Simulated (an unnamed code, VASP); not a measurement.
# In2O: VASP beside the unnamed code, part 2 of 3

One calculation is typed for both programs; each brings its own data sets. How far apart do they land? The cell is generated by rule, not measured, and may not be a known phase. The cell is taken from a series of runs on this material, whose earlier steps may have relaxed, scaled, displaced or heated it; both programs get it as it stands.

VASP 6.6.1 and the unnamed code.

So far: Set-up; the unnamed code: zone-centre phonons, PBEsol.

### 3. VASP: zone-centre phonons, PBEsol

Level of this step: PBEsol; plane waves and PAW (O, In_d); invented cell (VASP).

The same cell, functional, mesh and smearing now go to VASP, with its own data sets.

Lines of VASP's logs that name or quote its potential files are left out.

The input, INCAR:

```
SYSTEM = In2O
PREC = Accurate
ENCUT = 600
EDIFF = 1E-08
NELM = 120
ISMEAR = 1
SIGMA = 0.2
LREAL = .FALSE.
ALGO = Normal
GGA = PS
NBANDS = 39
LORBIT = 11
LWAVE = .FALSE.
LCHARG = .FALSE.
ISIF = 2
IBRION = 8
LASPH = .TRUE.
GGA_COMPAT = .FALSE.
KPAR = 2
```

The input, POSCAR:

```
In2O
1.0
    7.5820999815      0.0000000000      0.0000000000
    0.0000000000      3.2007792203      0.0000000000
    0.0000000000      0.0000000000      4.7151713080
O In
2 4
Direct
    0.7500000000      0.0000000000      0.7802975253
    0.2500000000      0.0000000000      0.2197024747
    0.7500000000      0.5000000000      0.0906830313
    0.2500000000      0.5000000000      0.9093169687
    0.5000000000      0.0000000000      0.5000000000
    0.0000000000      0.0000000000      0.5000000000
```

The input, KPOINTS:

```
Automatic mesh
0
Gamma
6 12 8
0 0 0
```

The projector-augmented-wave data sets are O and In_d (PBE family, release 64).

The run is started by

```sh
$ mpirun -np 2 vasp_std
```

The log of the run:

```text
[banner, memory and clock lines left out]
running    2 mpi-ranks, on    1 nodes
 distrk:  each k-point on    1 cores,    2 groups
 distr:  one band on    1 cores,    1 groups

 POSCAR found type information on POSCAR O In
 POSCAR found :  2 types and       6 ions
|                                                                             |
|               ----> ADVICE to this user running VASP <----                  |
|                                                                             |
|     You enforced a specific xc type in the INCAR file but a different       |
|     [... a line on the potential file left out ...]
|     I HOPE YOU KNOW WHAT YOU ARE DOING!                                     |
|                                                                             |

 LDA part: xc-table for (Slater+PW92), standard interpolation
 POSCAR, INCAR and KPOINTS ok, starting setup
 FFT: planning ... GRIDC
 FFT: planning ... GRID_SOFT
 FFT: planning ... GRID
 WAVECAR not read
 entering main loop
       N       E                     dE             d eps       ncg     rms          rms(c)
DAV:   1     0.771463387567E+03    0.77146E+03   -0.33408E+04 10928   0.255E+03
DAV:   2     0.100582841121E+03   -0.67088E+03   -0.64783E+03 10990   0.600E+02
DAV:   3    -0.216930705501E+02   -0.12228E+03   -0.11714E+03 13436   0.242E+02
DAV:   4    -0.302137385686E+02   -0.85207E+01   -0.84070E+01 13381   0.664E+01
DAV:   5    -0.304598414152E+02   -0.24610E+00   -0.24596E+00 13504   0.107E+01    0.136E+01
DAV:   6    -0.268005109703E+02    0.36593E+01   -0.19031E+01 17151   0.377E+01    0.137E+01
DAV:   7    -0.266229591915E+02    0.17755E+00   -0.28851E+00 13292   0.103E+01    0.357E+00
DAV:   8    -0.265840268344E+02    0.38932E-01   -0.66549E-01 14170   0.387E+00    0.176E+00
DAV:   9    -0.265693810527E+02    0.14646E-01   -0.94729E-02 16408   0.328E+00    0.992E-01
DAV:  10    -0.265591805973E+02    0.10200E-01   -0.44743E-02 16791   0.196E+00    0.108E-01
DAV:  11    -0.265596463089E+02   -0.46571E-03   -0.66444E-03 13624   0.545E-01    0.971E-02
DAV:  12    -0.265596454093E+02    0.89954E-06   -0.67704E-04 15184   0.157E-01    0.231E-02
DAV:  13    -0.265596489518E+02   -0.35424E-05   -0.35086E-05 15330   0.532E-02    0.130E-02
DAV:  14    -0.265596484674E+02    0.48433E-06   -0.19188E-06 16116   0.131E-02    0.735E-03
DAV:  15    -0.265596482958E+02    0.17167E-06   -0.17774E-07 14916   0.331E-03    0.171E-03
DAV:  16    -0.265596482068E+02    0.88925E-07   -0.49666E-08 11492   0.171E-03    0.772E-04
DAV:  17    -0.265596481848E+02    0.21997E-07   -0.47899E-08 12245   0.122E-03    0.287E-04
DAV:  18    -0.265596481902E+02   -0.53114E-08   -0.23254E-09  6993   0.669E-04
   1 F= -.26559648E+02 E0= -.26559454E+02  d E =-.583515E-03
 Linear response reoptimize wavefunctions to high precision
DAV:   1    -0.265596481957E+02   -0.55197E-08   -0.14591E-09  6972   0.421E-04
DAV:   2    -0.265596481957E+02   -0.30013E-10   -0.44021E-10  6727   0.200E-04
 Linear response DOF=           9
 Linear response progress:
  Degree of freedom:   1/  9
       N       E                     dE             d eps       ncg     rms          rms(c)
RMM:   1    -0.381854929523E+00   -0.38185E+00    0.47457E-01 31728   0.257E+00
RMM:   2    -0.374848072492E+00    0.70069E-02   -0.11393E-02 19722   0.607E-01    0.148E-01
RMM:   3    -0.375832195551E+00   -0.98412E-03   -0.21812E-03 24659   0.257E-01    0.663E-02
RMM:   4    -0.376804723973E+00   -0.97253E-03   -0.41768E-04 22659   0.946E-02    0.173E-02
RMM:   5    -0.376987916160E+00   -0.18319E-03   -0.60182E-05 26104   0.377E-02    0.948E-03
RMM:   6    -0.376950602557E+00    0.37314E-04   -0.82087E-06 25941   0.136E-02    0.538E-03
RMM:   7    -0.376965236703E+00   -0.14634E-04   -0.91577E-07 26654   0.480E-03    0.323E-03
RMM:   8    -0.376959790981E+00    0.54457E-05   -0.18203E-07 26256   0.199E-03    0.485E-04
RMM:   9    -0.376964112062E+00   -0.43211E-05    0.71204E-08 26114   0.841E-04    0.432E-04
RMM:  10    -0.376964752884E+00   -0.64082E-06    0.60729E-08 27715   0.367E-04    0.261E-04
RMM:  11    -0.376964197270E+00    0.55561E-06   -0.10304E-08 23437   0.175E-04    0.103E-04
RMM:  12    -0.376964125252E+00    0.72018E-07   -0.49802E-09 26799   0.928E-05    0.105E-04
RMM:  13    -0.376964072415E+00    0.52836E-07    0.70220E-10 27156   0.508E-05    0.252E-05
RMM:  14    -0.376964055675E+00    0.16740E-07    0.74442E-09 28261   0.356E-05    0.211E-05
RMM:  15    -0.376964039878E+00    0.15797E-07   -0.87182E-09 26213   0.295E-05    0.611E-06
RMM:  16    -0.376964030501E+00    0.93777E-08    0.13544E-09 22706   0.266E-05    0.347E-06
 first order change of Fermi-energy  -0.12098E-04
 force on displaced ion       1 direction 1 :  -3.064   0.000  -0.001
 Linear response progress:
  Degree of freedom:   2/  9
[...]
RMM:   9    -0.247001216945E+00    0.33909E-05   -0.17960E-05 25049   0.197E-03    0.786E-04
RMM:  10    -0.246999766727E+00    0.14502E-05   -0.10428E-05 25652   0.912E-04    0.454E-04
RMM:  11    -0.246999055581E+00    0.71115E-06   -0.56044E-06 25742   0.468E-04    0.303E-04
RMM:  12    -0.246998602256E+00    0.45332E-06   -0.19303E-06 26128   0.267E-04    0.923E-05
RMM:  13    -0.246998533568E+00    0.68688E-07   -0.13580E-06 27474   0.154E-04    0.922E-05
[...]
RMM:   6    -0.239734838032E+00    0.74794E-05   -0.52330E-05 19688   0.232E-02    0.675E-03
RMM:   7    -0.239746109560E+00   -0.11272E-04   -0.11240E-05 19916   0.821E-03    0.325E-03
RMM:   8    -0.239756648119E+00   -0.10539E-04   -0.78512E-06 19892   0.393E-03    0.115E-03
RMM:   9    -0.239758556064E+00   -0.19079E-05   -0.66625E-06 17532   0.208E-03    0.678E-04
RMM:  10    -0.239757341814E+00    0.12143E-05    0.21670E-06 20813   0.100E-03    0.289E-04
RMM:  11    -0.239756675776E+00    0.66604E-06   -0.11547E-06 17629   0.582E-04    0.214E-04
RMM:  12    -0.239756657615E+00    0.18161E-07   -0.10959E-08 20988   0.288E-04    0.201E-04
RMM:  13    -0.239756459460E+00    0.19816E-06    0.21584E-08 17746   0.198E-04    0.248E-04
RMM:  14    -0.239756315609E+00    0.14385E-06    0.10550E-09 22409   0.115E-04    0.524E-04
RMM:  15    -0.239756477821E+00   -0.16221E-06    0.20683E-08 18286   0.872E-05    0.177E-04
RMM:  16    -0.239756502258E+00   -0.24437E-07    0.31495E-08 21525   0.626E-05    0.123E-04
RMM:  17    -0.239756511979E+00   -0.97205E-08   -0.75650E-09 21367   0.511E-05    0.983E-05
 first order change of Fermi-energy  -0.40678E+00
 force on displaced ion       3 direction 3 :   0.000   0.000  -9.603
 Linear response progress:
  Degree of freedom:   7/  9
       N       E                     dE             d eps       ncg     rms          rms(c)
RMM:   1    -0.246599068655E+00   -0.24660E+00   -0.81517E-02 19820   0.377E+00
RMM:   2    -0.248303242157E+00   -0.17042E-02   -0.29216E-02 22249   0.943E-01    0.122E-01
RMM:   3    -0.247479440288E+00    0.82380E-03   -0.42107E-03 24553   0.322E-01    0.591E-02
RMM:   4    -0.247149235994E+00    0.33020E-03   -0.57940E-04 24962   0.112E-01    0.360E-02
RMM:   5    -0.247074845761E+00    0.74390E-04   -0.12449E-04 25428   0.452E-02    0.184E-02
RMM:   6    -0.247071609787E+00    0.32360E-05   -0.43781E-05 25428   0.199E-02    0.570E-03
RMM:   7    -0.247090531700E+00   -0.18922E-04   -0.21013E-05 25901   0.826E-03    0.231E-03
RMM:   8    -0.247096465855E+00   -0.59342E-05   -0.10420E-05 26099   0.314E-03    0.134E-03
RMM:   9    -0.247094984945E+00    0.14809E-05   -0.71188E-06 26237   0.145E-03    0.741E-04
RMM:  10    -0.247095329463E+00   -0.34452E-06   -0.44186E-06 23265   0.652E-04    0.226E-04
RMM:  11    -0.247094559694E+00    0.76977E-06   -0.65299E-07 26605   0.350E-04    0.489E-04
RMM:  12    -0.247094617102E+00   -0.57408E-07   -0.99625E-07 27397   0.171E-04    0.431E-04
RMM:  13    -0.247094515158E+00    0.10194E-06   -0.30295E-07 23978   0.107E-04    0.237E-04
RMM:  14    -0.247094412630E+00    0.10253E-06   -0.12914E-07 25190   0.740E-05    0.616E-05
RMM:  15    -0.247094442273E+00   -0.29644E-07   -0.16351E-07 28205   0.532E-05    0.125E-05
RMM:  16    -0.247094422412E+00    0.19861E-07    0.10556E-08 28721   0.427E-05    0.103E-05
RMM:  17    -0.247094407858E+00    0.14554E-07   -0.21541E-08 25438   0.394E-05    0.907E-06
RMM:  18    -0.247094398532E+00    0.93254E-08   -0.10203E-08 25597   0.370E-05    0.858E-06
 first order change of Fermi-energy   0.62848E-04
 force on displaced ion       5 direction 1 :  -6.711   0.000  -0.948
 Linear response progress:
  Degree of freedom:   8/  9
       N       E                     dE             d eps       ncg     rms          rms(c)
RMM:   1    -0.226752080107E+00   -0.22675E+00   -0.11711E-01 20032   0.331E+00
RMM:   2    -0.229781945431E+00   -0.30299E-02   -0.17440E-02 22837   0.740E-01    0.764E-02
RMM:   3    -0.229680119424E+00    0.10183E-03   -0.16971E-03 23862   0.240E-01    0.257E-02
RMM:   4    -0.229521598939E+00    0.15852E-03   -0.17673E-04 24709   0.820E-02    0.244E-02
RMM:   5    -0.229480615197E+00    0.40984E-04   -0.24250E-05 24927   0.300E-02    0.892E-03
RMM:   6    -0.229443912612E+00    0.36703E-04   -0.46016E-06 24823   0.129E-02    0.179E-03
RMM:   7    -0.229430705296E+00    0.13207E-04   -0.68832E-07 25544   0.469E-03    0.104E-03
RMM:   8    -0.229430631750E+00    0.73546E-07   -0.17358E-07 25342   0.184E-03    0.561E-04
RMM:   9    -0.229434545758E+00   -0.39140E-05   -0.35562E-09 26070   0.766E-04    0.234E-04
RMM:  10    -0.229435032664E+00   -0.48691E-06   -0.33872E-08 26289   0.355E-04    0.270E-04
RMM:  11    -0.229433162867E+00    0.18698E-05    0.24468E-09 25990   0.210E-04    0.132E-04
RMM:  12    -0.229433182590E+00   -0.19723E-07   -0.22167E-09 26584   0.115E-04    0.152E-04
RMM:  13    -0.229433408090E+00   -0.22550E-06    0.21332E-09 26914   0.754E-05    0.110E-04
RMM:  14    -0.229433579414E+00   -0.17132E-06   -0.84602E-09 27058   0.561E-05    0.758E-05
RMM:  15    -0.229433598438E+00   -0.19024E-07   -0.84770E-10 25942   0.454E-05    0.619E-05
RMM:  16    -0.229433578251E+00    0.20187E-07   -0.23419E-09 20185   0.404E-05    0.581E-05
RMM:  17    -0.229433581054E+00   -0.28032E-08   -0.66209E-10 21907   0.380E-05    0.238E-05
 first order change of Fermi-energy  -0.70189E-04
 force on displaced ion       5 direction 2 :   0.000  -0.138   0.000
 Linear response progress:
  Degree of freedom:   9/  9
       N       E                     dE             d eps       ncg     rms          rms(c)
RMM:   1    -0.238887394178E+00   -0.23889E+00   -0.99502E-02 19902   0.359E+00
RMM:   2    -0.241164278667E+00   -0.22769E-02   -0.22961E-02 22574   0.855E-01    0.981E-02
RMM:   3    -0.240871631747E+00    0.29265E-03   -0.28731E-03 24364   0.291E-01    0.446E-02
RMM:   4    -0.240667943726E+00    0.20369E-03   -0.37330E-04 25054   0.102E-01    0.319E-02
RMM:   5    -0.240629509120E+00    0.38435E-04   -0.54679E-05 25251   0.408E-02    0.206E-02
RMM:   6    -0.240612897173E+00    0.16612E-04   -0.19189E-05 24177   0.206E-02    0.276E-03
RMM:   7    -0.240611713558E+00    0.11836E-05   -0.21393E-06 25735   0.818E-03    0.177E-03
RMM:   8    -0.240614780400E+00   -0.30668E-05   -0.27958E-06 22394   0.351E-03    0.526E-04
RMM:   9    -0.240613886213E+00    0.89419E-06   -0.12031E-06 24308   0.185E-03    0.740E-04
RMM:  10    -0.240613629641E+00    0.25657E-06    0.78808E-08 26512   0.751E-04    0.110E-03
RMM:  11    -0.240614136196E+00   -0.50656E-06    0.33285E-07 22684   0.423E-04    0.702E-04
RMM:  12    -0.240614265937E+00   -0.12974E-06    0.19075E-07 26734   0.211E-04    0.638E-04
RMM:  13    -0.240614327095E+00   -0.61158E-07    0.79568E-08 26965   0.108E-04    0.610E-04
RMM:  14    -0.240614353377E+00   -0.26282E-07    0.62230E-08 28513   0.689E-05    0.589E-04
 first order change of Fermi-energy  -0.96565E-04
 force on displaced ion       5 direction 3 :  -0.947   0.000  -4.563
 Linear response finished
```

(Part 2 of 3 ends here.)

[Lines on the potential files, build, host, timing and source positions are cut from VASP's logs without a mark.]

[Logs are printed without paths, hosts, clocks, repeated set-up lines and the standing remarks that a program may print on its own settings, such as how far it seeks lower states.]

[Hosts, paths, dates, database ids (printed as entryN), source tags and the programs' standing remarks are cut or masked in the printed files.]

[VASP runs that did not converge can be left out without a line of their own.]
